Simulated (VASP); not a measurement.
Calculation: PBE GGA, VASP's PBE PAW potentials (set 64) (plane waves; VASP).

VASP input:

KPOINTS:
```
Automatic mesh
0
Gamma
  14 14 14
0 0 0
```

**INCAR**
```
# general
SYSTEM   =  Ag
PREC     =  Normal
ENCUT    =  400   # plane-wave cut-off (eV)
LREAL    =  .FALSE.   # projection in real space or not
LASPH    =  .TRUE.   # aspherical one-centre terms

# electronic loop
EDIFF    =  1E-6   # SCF stop (eV)
NELM     =  100   # most electronic steps
ALGO     =  Normal   # blocked Davidson
LMAXMIX  =  4   # l cut-off of mixed one-centre charges

# smearing
ISMEAR   =  1   # Methfessel-Paxton
SIGMA    =  0.1

# functional
GGA      =  PE   # PBE

# ions
ISIF     =  2

# output
LWAVE    =  .FALSE.
LCHARG   =  .FALSE.
```

### POSCAR
```
Ag
1
    0.0000000000     2.0992770000     2.0088190000
    2.0882910000     0.0000000000     2.0088190000
    2.0882910000     2.0992770000     0.0000000000
Ag
1
Direct
  0.0000000000   0.0000000000   0.0000000000
```

POTCAR, in this order: Ag (PBE.64 set). Program: vasp_std.

The run wrote:

### OSZICAR
```
       N       E                     dE             d eps       ncg     rms          rms(c)
DAV:   1     0.336975779511E+02    0.33698E+02   -0.48856E+03  8529   0.876E+02
DAV:   2    -0.269447948921E+01   -0.36392E+02   -0.34353E+02  7880   0.176E+02
DAV:   3    -0.295979441659E+01   -0.26531E+00   -0.26525E+00  8914   0.182E+01
DAV:   4    -0.296031080817E+01   -0.51639E-03   -0.51639E-03  8403   0.751E-01
DAV:   5    -0.296031458592E+01   -0.37778E-05   -0.37774E-05  8541   0.585E-02    0.480E+00
DAV:   6    -0.272427534782E+01    0.23604E+00   -0.11420E+00  7865   0.115E+01    0.317E+00
DAV:   7    -0.271727346996E+01    0.70019E-02   -0.79540E-03  8366   0.963E-01    0.180E+00
DAV:   8    -0.271462075034E+01    0.26527E-02   -0.66841E-04  7910   0.257E-01    0.652E-02
DAV:   9    -0.271462933235E+01   -0.85820E-05   -0.69669E-06  8921   0.247E-02    0.136E-02
DAV:  10    -0.271463588682E+01   -0.65545E-05   -0.37243E-06  8395   0.239E-02    0.551E-03
DAV:  11    -0.271463555102E+01    0.33580E-06   -0.80380E-08  4054   0.309E-03
   1 F= -.27146356E+01 E0= -.27145950E+01  d E =-.121696E-03
```

### OUTCAR
```
------------------------ aborting loop because EDIFF is reached ----------------------------------------
  FORCE on cell =-STRESS in cart. coord.  units (eV):
  Direction    XX          YY          ZZ          XY          YZ          ZX
  --------------------------------------------------------------------------------------
  Total        0.0687138      0.0453164      0.1719260      0.0000000      0.0000000     -0.0000000
  in kB        6.2506199      4.1222504     15.6394135      0.0000000      0.0000000     -0.0000000
  external PRESSURE =       8.6707613 kB  Pullay stress =       0.0000000 kB
  volume of cell :       17.61
      direct lattice vectors                 reciprocal lattice vectors
     0.000000000  2.099277000  2.008819000    -0.239430233  0.238177239  0.248902465
     2.088291000  0.000000000  2.008819000     0.239430233 -0.238177239  0.248902465
     2.088291000  2.099277000  0.000000000     0.239430233  0.238177239 -0.248902465
 POSITION                                       TOTAL-FORCE (eV/Angst)
 -----------------------------------------------------------------------------------
      0.00000      0.00000      0.00000         0.000000      0.000000      0.000000
 -----------------------------------------------------------------------------------
    total drift:                               -0.000000     -0.000000     -0.000000
  FREE ENERGIE OF THE ION-ELECTRON SYSTEM (eV)
  ---------------------------------------------------
  free  energy   TOTEN  =        -2.7146355510 eV

  energy  without entropy=       -2.7145138552  energy(sigma->0) =       -2.71459499
```
(Selected blocks of OUTCAR.)

**OUTCAR**
```
 val. band max:        7.8905842590   @ k =   0.2857   0.5000   0.1429

 cond. band min:       7.9261404037   @ k =   0.5000   0.0000   0.0714


 Fermi energy:         7.9252205551

 k-point     1 :       0.0000    0.0000    0.0000
  band No.  band energies     occupation
      1       0.4554      2.00000
      2       3.2062      2.00000
      3       3.2398      2.00000
      4       3.4604      2.00000
      5       4.1446      2.00000
      6       4.3927      2.00000
      7      23.9649      0.00000
      8      27.1308      0.00000
      9      27.1912      0.00000

 k-point     2 :       0.0714    0.0000    0.0000
  band No.  band energies     occupation
      1       0.6104      2.00000
      2       3.2102      2.00000
      3       3.2690      2.00000
      4       3.4755      2.00000
      5       4.1352      2.00000
      6       4.3721      2.00000
      7      23.9552      0.00000
      8      26.0581      0.00000
      9      27.2116      0.00000

 k-point     3 :       0.1429    0.0000   -0.0000
  band No.  band energies     occupation
      1       1.0443      2.00000
      2       3.1875      2.00000
      3       3.3553      2.00000
      4       3.5413      2.00000
      5       4.1408      2.00000
      6       4.3362      2.00000
      7      22.8457      0.00000
      8      24.8567      0.00000
      9      27.3003      0.00000

 k-point     4 :       0.2143    0.0000   -0.0000
  band No.  band energies     occupation
      1       1.5984      2.00000
      2       3.3037      2.00000
      3       3.3976      2.00000
      4       3.6021      2.00000
      5       4.2512      2.00000
      6       4.3634      2.00000
      7      20.2682      0.00000
      8      24.6444      0.00000
      9      27.2208      0.00000

 k-point     5 :       0.2857    0.0000    0.0000
  band No.  band energies     occupation
      1       1.8943      2.00000
      2       3.3462      2.00000
      3       3.5740      2.00000
...
```

The crystal is fcc Ag with its lattice strained to face-centred orthorhombic (Fmmm), one atom per primitive cell. The cell was not relaxed at this level. The run is one of a series of settings (PREC = Normal against the base run), some of them coarse on purpose.
